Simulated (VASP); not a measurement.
The input files of a VASP run:

INCAR:
```
SYSTEM = WS2
PREC = Accurate
ENCUT = 400
EDIFF = 1E-6
NELM = 100
ALGO = Normal
LREAL = .FALSE.
LASPH = .TRUE.
ISMEAR = 0
SIGMA = 0.05
LMAXMIX = 6
LWAVE = .FALSE.
LCHARG = .FALSE.
ISIF = 2
METAGGA = R2SCAN
LEPSILON = .TRUE.
```

### KPOINTS
```
Automatic mesh
0
Gamma
5 5 5
0 0 0
```

**POSCAR**
```
WS2
1
    1.8492910000     1.0676890000     5.6065350000
   -1.8492910000     1.0676890000     5.6065350000
    0.0000000000    -2.1353770000     5.6065350000
W S
1 2
Direct
  0.0000000000   0.0000000000   0.0000000000
  0.2520000000   0.2520000000   0.2520000000
  0.7480000000   0.7480000000   0.7480000000
```

POTCAR, in this order: W_sv S (PBE.64 set). Program: vasp_std.

The run wrote:

standard output:
```
 POSCAR found type information on POSCAR W S
 POSCAR found :  2 types and       3 ions
 Reading from existing POTCAR
 Reading from existing POTCAR

 -----------------------------------------------------------------------------
|                                                                             |
|               ----> ADVICE to this user running VASP <----                  |
|                                                                             |
|     You enforced a specific xc type in the INCAR file but a different       |
|     type was found in the POTCAR file.                                      |
|     I HOPE YOU KNOW WHAT YOU ARE DOING!                                     |
|                                                                             |
 -----------------------------------------------------------------------------

 LDA part: xc-table for (None), standard interpolation
 POSCAR, INCAR and KPOINTS ok, starting setup
 WAVECAR not read
 entering main loop
       N       E                     dE             d eps       ncg     rms          rms(c)
DAV:   1     0.112237451437E+03    0.11224E+03   -0.11724E+04   654   0.125E+03
DAV:   2    -0.681906553467E+02   -0.18043E+03   -0.17781E+03   813   0.325E+02
DAV:   3    -0.762355293509E+02   -0.80449E+01   -0.79247E+01   837   0.667E+01
DAV:   4    -0.763527009013E+02   -0.11717E+00   -0.11694E+00   882   0.831E+00
DAV:   5    -0.763545984662E+02   -0.18976E-02   -0.18971E-02   829   0.110E+00    0.189E+01
DAV:   6    -0.680553882189E+02    0.82992E+01   -0.14003E+01   742   0.293E+01    0.851E+00
DAV:   7    -0.680134317403E+02    0.41956E-01   -0.13759E+00   747   0.696E+00    0.443E+00
DAV:   8    -0.680166487970E+02   -0.32171E-02   -0.18715E-01   783   0.305E+00    0.123E+00
DAV:   9    -0.680176565862E+02   -0.10078E-02   -0.24087E-02   797   0.104E+00    0.186E-01
DAV:  10    -0.680177411561E+02   -0.84570E-04   -0.18844E-03   731   0.327E-01    0.124E-01
DAV:  11    -0.680178592416E+02   -0.11809E-03   -0.40733E-04   808   0.151E-01    0.868E-02
DAV:  12    -0.680178422577E+02    0.16984E-04   -0.11176E-04   697   0.694E-02    0.364E-02
DAV:  13    -0.680178486020E+02   -0.63443E-05   -0.15486E-05   731   0.309E-02    0.997E-03
DAV:  14    -0.680178487264E+02   -0.12440E-06   -0.11503E-06   421   0.713E-03
   1 F= -.68017849E+02 E0= -.68016519E+02  d E =-.265986E-02

 -----------------------------------------------------------------------------
|                                                                             |
|     EEEEEEE  RRRRRR   RRRRRR   OOOOOOO  RRRRRR      ###     ###     ###     |
|     E        R     R  R     R  O     O  R     R     ###     ###     ###     |
|     E        R     R  R     R  O     O  R     R     ###     ###     ###     |
|     EEEEE    RRRRRR   RRRRRR   O     O  RRRRRR       #       #       #      |
|     E        R   R    R   R    O     O  R   R                               |
|     E        R    R   R    R   O     O  R    R      ###     ###     ###     |
|     EEEEEEE  R     R  R     R  OOOOOOO  R     R     ###     ###     ###     |
|                                                                             |
|     You have switched on METAGGA and linear-response routines. This         |
|     combination is currently not supported. If you have selected            |
|     LEPSILON=.TRUE., you can try using LCALCEPS=.TRUE. instead. In all      |
|     other cases, VASP will stop. SOOO sorry...                              |
|                                                                             |
|       ---->  I REFUSE TO CONTINUE WITH THIS SICK JOB ... BYE!!! <----       |
|                                                                             |
 -----------------------------------------------------------------------------
```

### Question
From input and log, find the fault in this run and mend it.

### Answer
The cause: LEPSILON was set with a meta-GGA. VASP stops with an error: You have switched on METAGGA and linear-response routines. This combination is currently not supported. If you have selected LEPSILON=.TRUE., you can try using LCALCEPS=.TRUE. instead. In all other cases, VASP will stop. SOOO sorry... ----> I REFUSE TO CONTINUE WITH THIS SICK JOB ... BYE!!! <---- For an insulator, the mend is a GGA with LEPSILON, or finite fields (LCALCEPS) with the meta-GGA. This cell is metallic at both levels, so neither would give a meaningful static dielectric constant here: drop LEPSILON, or take a phase with a gap. The plain static run on this cell (PBE GGA, plane waves, VASP's PBE PAW potentials (set 64)) converges, and its OSZICAR ends with
```
   1 F= -.21729760E+02 E0= -.21728421E+02  d E =-.267925E-02
```

The structure was generated: WS2 was put into the CdCl2 type (R-3m), which need not be its known phase. The cell was not relaxed at this level.
